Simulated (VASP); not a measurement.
# SrCaTi2O6 (P4/mmm) in VASP: a series of runs

Aim: see how the results for SrCaTi2O6 move with the level of theory and the settings. Levels: PBEsol, PBE. Tasks: single point.

Everything below comes from runs of VASP 6.6.1. Logs are shortened: lines on timing, memory, paths and dates and some standing lists are left out, and cuts for length are marked.

### 1 The cell of the first run

It takes space group P4/mmm (No. 123, tetragonal). The conventional cell has a = 3.867 Å, b = 3.867 Å, c = 7.730 Å, α = 90.00°, β = 90.00°, γ = 90.00°. Sr (site symmetry 4/mmm) has 12 O at 2.73 to 2.76 Å and 8 Ti at 3.36 Å within 3.6 Å. Ti (site symmetry 4mm) has 6 O at 1.91 to 1.96 Å within 2.5 Å. Within 2.6 Å of O (site symmetry 2mm) lie 2 Ti at 1.93 Å. Within 2.6 Å of O (site symmetry 4/mmm) lie 2 Ti at 1.96 Å. O (site symmetry 4/mmm) has 2 Ti at 1.91 Å within 2.5 Å. Ca (site symmetry 4/mmm) has 12 O at 2.71 to 2.73 Å and 8 Ti at 3.33 Å within 3.6 Å.

### 2 Single point, PBEsol

Input file INCAR:

```
SYSTEM = SrCaTi2O6
PREC = Accurate
ENCUT = 600
EDIFF = 1E-6
ISMEAR = -1
SIGMA = 0.02
LREAL = .False.
LASPH = .True.
NELM = 120
ALGO = Normal
ISIF = 2
LWAVE = .False.
LCHARG = .True.
GGA = PS
LELF = .True.
LVHAR = .True.
NBANDS = 51
GGA_COMPAT = .False.
```

Input file KPOINTS:

```
regular mesh
0
Gamma
  6 6 4
  0 0 0
```

Input file POSCAR:

```
SrCaTi2O6
1.0
    3.8667487114      0.0000000000      0.0000000000
    0.0000000000      3.8667487114      0.0000000000
    0.0000000000      0.0000000000      7.7295091035
Sr Ti O Ca
1 2 6 1
Direct
    0.0000000000      0.0000000000      0.0000000000
    0.5000000000      0.5000000000      0.2530130380
    0.5000000000      0.5000000000      0.7469869620
    0.0000000000      0.5000000000      0.2552285004
    0.5000000000      0.0000000000      0.2552285004
    0.5000000000      0.5000000000      0.0000000000
    0.0000000000      0.5000000000      0.7447714996
    0.5000000000      0.0000000000      0.7447714996
    0.5000000000      0.5000000000      0.5000000000
    0.0000000000      0.0000000000      0.5000000000
```

Potentials or basis: VASP PAW PBE potentials, release 64 (Sr_sv, Ti_sv, O, Ca_sv).

On the command line:

```bash
$ cat potpaw_PBE.64/Sr_sv/POTCAR potpaw_PBE.64/Ti_sv/POTCAR potpaw_PBE.64/O/POTCAR potpaw_PBE.64/Ca_sv/POTCAR > POTCAR
$ mpirun -np 1 vasp_std > vasp.out
```

OUTCAR:

```text
SYSTEM = SrCaTi2O6
   PREC = Accurate
   ENCUT = 600
   EDIFF = 1E-6
   ISMEAR = -1
   LREAL = .False.
   LASPH = .True.
   NELM = 120
   ISIF = 2
   GGA = PS

 ion  position               nearest neighbor table
   1  0.000  0.000  0.000-   6 2.73   6 2.73   6 2.73   6 2.73   8 2.76   4 2.76   5 2.76   7 2.76
                             5 2.76   4 2.76   8 2.76   7 2.76   2 3.36   3 3.36   3 3.36   3 3.36
   2  0.500  0.500  0.253-   9 1.91   5 1.93   4 1.93   5 1.93   4 1.93   6 1.96   1 3.36   1 3.36
                             1 3.36   1 3.36
   3  0.500  0.500  0.747-   9 1.91   8 1.93   7 1.93   8 1.93   7 1.93   6 1.96   1 3.36   1 3.36
                             1 3.36   1 3.36
   4  0.000  0.500  0.255-   2 1.93   2 1.93   1 2.76   1 2.76
   5  0.500  0.000  0.255-   2 1.93   2 1.93   1 2.76   1 2.76
   6  0.500  0.500  0.000-   2 1.96   3 1.96   1 2.73   1 2.73   1 2.73   1 2.73
   7  0.000  0.500  0.745-   3 1.93   3 1.93   1 2.76   1 2.76
   8  0.500  0.000  0.745-   3 1.93   3 1.93   1 2.76   1 2.76
   9  0.500  0.500  0.500-   2 1.91   3 1.91
  10  0.000  0.000  0.500-   1 3.86   1 3.86

  LATTYP: Found a simple tetragonal cell.
 ALAT       =     3.8667487114
 C/A-ratio  =     1.9989685600

  Lattice vectors:

 A1 = (   3.8667487114,   0.0000000000,   0.0000000000)
 A2 = (   0.0000000000,   3.8667487114,   0.0000000000)
 A3 = (   0.0000000000,   0.0000000000,   7.7295091035)

Analysis of symmetry for initial positions (statically):
=====================================================================
 Subroutine PRICEL returns:
 Original cell was already a primitive cell.

 Routine SETGRP: Setting up the symmetry group for a
 simple tetragonal supercell.

 Subroutine GETGRP returns: Found 16 space group operations
 (whereof 16 operations were pure point group operations)
 out of a pool of 16 trial point group operations.

The static configuration has the point symmetry D_4h.

Analysis of symmetry for dynamics (positions and initial velocities):
=====================================================================
 Subroutine PRICEL returns:
 Original cell was already a primitive cell.

 Routine SETGRP: Setting up the symmetry group for a
 simple tetragonal supercell.

 Subroutine GETGRP returns: Found 16 space group operations
 (whereof 16 operations were pure point group operations)
 out of a pool of 16 trial point group operations.

The dynamic configuration has the point symmetry D_4h.

 Subroutine INISYM returns: Found 16 space group operations
 (whereof 16 operations are pure point group operations),
 and found     1 'primitive' translations

----------------------------------------------------------------------------------------

                                     Primitive cell

  volume of cell :     115.5697

  direct lattice vectors                    reciprocal lattice vectors
     3.866748711  0.000000000  0.000000000     0.258615202  0.000000000  0.000000000
     0.000000000  3.866748711  0.000000000     0.000000000  0.258615202  0.000000000
     0.000000000  0.000000000  7.729509103     0.000000000  0.000000000  0.129374322

  length of vectors
     3.866748711  3.866748711  7.729509103     0.258615202  0.258615202  0.129374322

  position of ions in fractional coordinates (direct lattice)
     0.000000000  0.000000000  0.000000000
     0.500000000  0.500000000  0.253013038
     0.500000000  0.500000000  0.746986962
     0.000000000  0.500000000  0.255228500
     0.500000000  0.000000000  0.255228500
     0.500000000  0.500000000  0.000000000
     0.000000000  0.500000000  0.744771500
     0.500000000  0.000000000  0.744771500
     0.500000000  0.500000000  0.500000000
     0.000000000  0.000000000  0.500000000

  ion indices of the primitive-cell ions
   primitive index   ion index
                 1           1
                 2           2
                 3           3
                 4           4
                 5           5
                 6           6
                 7           7
                 8           8
                 9           9
                10          10

----------------------------------------------------------------------------------------

 KPOINTS: regular mesh

Automatic generation of k-mesh.
 Grid dimensions read from file:
 generate k-points for:    6    6    4

 Generating k-lattice:

  Cartesian coordinates                     Fractional coordinates (reciprocal lattice)
     0.043102534  0.000000000  0.000000000     0.166666667  0.000000000  0.000000000
     0.000000000  0.043102534  0.000000000     0.000000000  0.166666667  0.000000000
     0.000000000  0.000000000  0.032343581     0.000000000  0.000000000  0.250000000

  Length of vectors
     0.043102534  0.043102534  0.032343581

  Shift w.r.t. Gamma in fractional coordinates (k-lattice)
     0.000000000  0.000000000  0.000000000

 Subroutine IBZKPT returns following result:
 ===========================================

 Found     30 irreducible k-points:

 Following reciprocal coordinates:
            Coordinates               Weight
  0.000000  0.000000  0.000000      1.000000
  0.166667  0.000000  0.000000      4.000000
  0.333333  0.000000  0.000000      4.000000
  0.500000  0.000000  0.000000      2.000000
  0.166667  0.166667  0.000000      4.000000
  0.333333  0.166667  0.000000      8.000000
[... 16 lines left out ...]
  0.333333  0.000000  0.500000      4.000000
  0.500000  0.000000  0.500000      2.000000
 [... further k-points ...]
   k-points           NKPTS =     30   k-points in BZ     NKDIM =     30   number of bands    NBANDS=     51
   number of dos      NEDOS =    301   number of ions     NIONS =     10
   total plane-waves  NPLWV =  65536
   dimension x,y,z NGX =    32 NGY =   32 NGZ =   64
   dimension x,y,z NGXF=    64 NGYF=   64 NGZF=  128
   ions per type =               1   2   6   1
   NGX,Y,Z   is equivalent  to a cutoff of  13.76, 13.76, 13.77 a.u.
   NGXF,Y,Z  is equivalent  to a cutoff of  27.52, 27.52, 27.53 a.u.
 SYSTEM =  SrCaTi2O6
   PREC   = accura    normal or accurate (medium, high low for compatibility)
   ISTART =      0    job   : 0-new  1-cont  2-samecut
   ICHARG =      2    charge: 1-file 2-atom 10-const
   ISPIN  =      1    spin polarized calculation?
   LNONCOLLINEAR =      F non collinear calculations
   LSORBIT =      F    spin-orbit coupling
   LASPH  =      T    aspherical Exc in radial PAW
   ENCUT  =  600.0 eV  44.10 Ry    6.64 a.u.   7.72  7.72 15.44*2*pi/ulx,y,z
   NELM   =    120;   NELMIN=  2; NELMDL= -5     # of ELM steps
   EDIFF  = 0.1E-05   stopping-criterion for ELM
   LREAL  =      F    real-space projection
   EDIFFG = 0.1E-04   stopping-criterion for IOM
   NSW    =      0    number of steps for IOM
   IBRION =     -1    ionic relax: 0-MD 1-quasi-New 2-CG
   NFREE  =      0    steps in history (QN), initial steepest desc. (CG)
   ISIF   =      2    stress and relaxation
   ISYM   =      2    0-nonsym 1-usesym 2-fastsym
   POTIM  = 0.5000    time-step for ionic-motion
   TEBEG  =    0.0;   TEEND  =   0.0 temperature during run
   PSTRESS=    0.0 pullay stress
   NELECT =      80.0000    total number of electrons
   NUPDOWN=      -1.0000    fix difference up-down
   EMIN   =  10.00;   EMAX   =-10.00  energy-range for DOS
   EFERMI =   0.00;   METHOD = LEGACY
   ISMEAR =    -1;   SIGMA  =   0.02  broadening in eV -4-tet -1-fermi 0-gaus
   EFERMI_NEDOS =   21; number of points for ismear=-14 and -15
   IALGO  =     38    algorithm
   IMIX   =      4    mixing-type and parameters
     AMIX     =   0.40;   BMIX     =  1.00
     AMIX_MAG =   1.60;   BMIX_MAG =  1.00
  volume/ion in A,a.u.               =      11.56        77.99
  Fermi-wavevector in a.u.,A,eV,Ry     =   1.448183  2.736670 28.534615  2.097235
  Thomas-Fermi vector in A             =   2.566053
   LORBIT       =      0    0 simple, 1 ext, 2 COOP (PROOUT), +10 PAW based schemes
   GGA     = PS    functional components
   LHFCALC =     F    Hartree Fock is set to
   AEXX    =    0.0000 exact exchange contribution
   IVDW    =     0    specifies the selected vdW correction
   LEPSILON=     F    determine dielectric tensor
   LRPA    =     F    only Hartree local field effects (RPA)
 non-spin polarized calculation
  energy-cutoff  :      600.00
  volume of cell :      115.57
 maximum number of plane-waves:      3910
 NGX is ok and might be reduce to    32
   NGX = 15   NGY = 15   NGZ = 31

 number of electron      79.9999993 magnetization

 Free energy of the ion-electron system (eV)
  ---------------------------------------------------
  ext. energy  EPLUGINS =         0.00000000
  ---------------------------------------------------
  free energy    TOTEN  =       -83.99311826 eV

  energy without entropy =      -83.99311826  energy(sigma->0) =      -83.99311826

 E-fermi :   4.8014     XC(G=0): -11.5539

 val. band max:        4.2841003055   @ k =   0.5000   0.5000   0.0000
 cond. band min:       6.1224590776   @ k =   0.0000   0.0000   0.0000
 fundamental gap:      1.8383587721
 Fermi energy:         4.8013835800

 k-point     1 :       0.0000    0.0000    0.0000
  band No.  band energies     occupation
      1     -51.8351      2.00000
      2     -51.8332      2.00000
      3     -34.6481      2.00000
      4     -28.4490      2.00000
      5     -28.2475      2.00000
      6     -28.2173      2.00000
[... 43 lines left out ...]
     50       9.2234      0.00000
     51       9.2562      0.00000

 k-point     2 :       0.1667    0.0000    0.0000
  band No.  band energies     occupation
      1     -51.8346      2.00000
      2     -51.8327      2.00000
      3     -34.6464      2.00000
      4     -28.4412      2.00000
      5     -28.2683      2.00000
      6     -28.2332      2.00000
[... 43 lines left out ...]
     50       9.6279      0.00000
     51       9.6975      0.00000

 k-point     3 :       0.3333    0.0000    0.0000
  band No.  band energies     occupation
      1     -51.8337      2.00000
      2     -51.8318      2.00000
      3     -34.6430      2.00000
      4     -28.4303      2.00000
      5     -28.2954      2.00000
      6     -28.2755      2.00000
[... 43 lines left out ...]
     50      10.3935      0.00000
     51      10.6704      0.00000
[... 1027 lines left out ...]
 k-point    23 :       0.3333    0.0000    0.5000
  band No.  band energies     occupation
      1     -51.8329      2.00000
      2     -51.8326      2.00000
      3     -34.6430      2.00000
      4     -28.4270      2.00000
      5     -28.2769      2.00000
      6     -28.2639      2.00000
[... 43 lines left out ...]
     50      10.7046      0.00000
     51      10.9548      0.00000

 k-point    24 :       0.5000    0.0000    0.5000
  band No.  band energies     occupation
      1     -51.8324      2.00000
      2     -51.8321      2.00000
      3     -34.6413      2.00000
      4     -28.4294      2.00000
      5     -28.2976      2.00000
      6     -28.2632      2.00000
[... 43 lines left out ...]
     50      11.0952      0.00000
     51      11.1611      0.00000

 [... further k-points ...]
[... 5 lines left out ...]
  --------------------------------------------------------------------------------------
  -------------------------------------------------------------------------------------
  Total        0.3065934      0.3065934      0.3075936      0.0000000     -0.0000000      0.0000000
  in kB        4.2503977      4.2503977      4.2642639      0.0000000     -0.0000000      0.0000000
  external PRESSURE =       4.2550198 kB  Pullay stress =       0.0000000 kB

 VOLUME and BASIS-vectors are now :
 -----------------------------------------------------------------------------
  energy-cutoff  :      600.00
  volume of cell :      115.57
      direct lattice vectors                 reciprocal lattice vectors
     3.866748711  0.000000000  0.000000000     0.258615202  0.000000000  0.000000000
     0.000000000  3.866748711  0.000000000     0.000000000  0.258615202  0.000000000
     0.000000000  0.000000000  7.729509103     0.000000000  0.000000000  0.129374322

 POSITION                                       TOTAL-FORCE (eV/Angst)
 -----------------------------------------------------------------------------------
      0.00000      0.00000      0.00000        -0.000000      0.000000      0.000000
      1.93337      1.93337      1.95567        -0.000000      0.000000     -0.007189
      1.93337      1.93337      5.77384        -0.000000     -0.000000      0.007189
      0.00000      1.93337      1.97279         0.000000     -0.000000      0.007077
      1.93337      0.00000      1.97279         0.000000      0.000000      0.007077
      1.93337      1.93337      0.00000        -0.000000      0.000000      0.000000
      0.00000      1.93337      5.75672         0.000000     -0.000000     -0.007077
      1.93337      0.00000      5.75672        -0.000000      0.000000     -0.007077
      1.93337      1.93337      3.86475        -0.000000      0.000000      0.000000
      0.00000      0.00000      3.86475        -0.000000      0.000000      0.000000
 -----------------------------------------------------------------------------------
    total drift:                                0.000000     -0.000000     -0.000000

  FREE ENERGIE OF THE ION-ELECTRON SYSTEM (eV)
  ---------------------------------------------------
  free  energy   TOTEN  =       -83.9931182611 eV

  energy  without entropy=      -83.9931182611  energy(sigma->0) =      -83.99311826
```

Wall time 6.7 min (1 thread of Intel Xeon 8259CL, shared host); peak memory 0.38 GiB.

What came out:

```
Free energy            : -83.9931 eV
Pressure               : 0.4 GPa
Largest force          : 0.007 eV/Å
Band gap on the k mesh : 1.84 eV (least direct gap 2.13 eV)
```

Forces in eV/Å, atoms in the order of the input:
```
Sr   0.000  0.000  0.000
Ti   0.000  0.000 -0.007
Ti   0.000  0.000  0.007
O    0.000  0.000  0.007
O    0.000  0.000  0.007
O    0.000  0.000  0.000
O    0.000  0.000 -0.007
O    0.000  0.000 -0.007
O    0.000  0.000  0.000
Ca   0.000  0.000  0.000
```

Levels at points of the mesh, in eV from the valence-band top:
| k point | band 36 | band 37 | band 38 | band 39 | band 40 | band 41 | band 42 | band 43 | band 44 | band 45 |
| --- | --- | --- | --- | --- | --- | --- | --- | --- | --- | --- |
| (0.00, 0.00, 0.00) | -0.75 | -0.75 | -0.41 | -0.41 | -0.41 | 1.84 | 1.84 | 1.84 | 2.03 | 3.92 |
| (0.50, 0.00, 0.00) | -1.80 | -1.74 | -0.74 | -0.74 | -0.10 | 2.03 | 3.91 | 3.91 | 3.91 | 3.92 |
| (0.50, 0.50, 0.00) | -1.74 | -0.10 | 0.00 | 0.00 | 0.00 | 3.91 | 3.91 | 4.34 | 4.60 | 4.60 |
| (0.00, 0.00, 0.50) | -1.67 | -0.63 | -0.63 | -0.63 | -0.63 | 1.92 | 1.94 | 2.94 | 2.94 | 3.03 |
| (0.50, 0.00, 0.50) | -1.53 | -1.40 | -1.30 | -0.77 | -0.61 | 3.01 | 3.10 | 3.90 | 3.91 | 3.97 |
| (0.50, 0.50, 0.50) | -0.73 | -0.71 | -0.71 | -0.06 | -0.05 | 4.17 | 4.17 | 4.20 | 4.20 | 4.45 |

Caveat: the PAW data sets were made with another functional, which shifts forces and pressure a little.

(Part 1 of 2 ends here.)
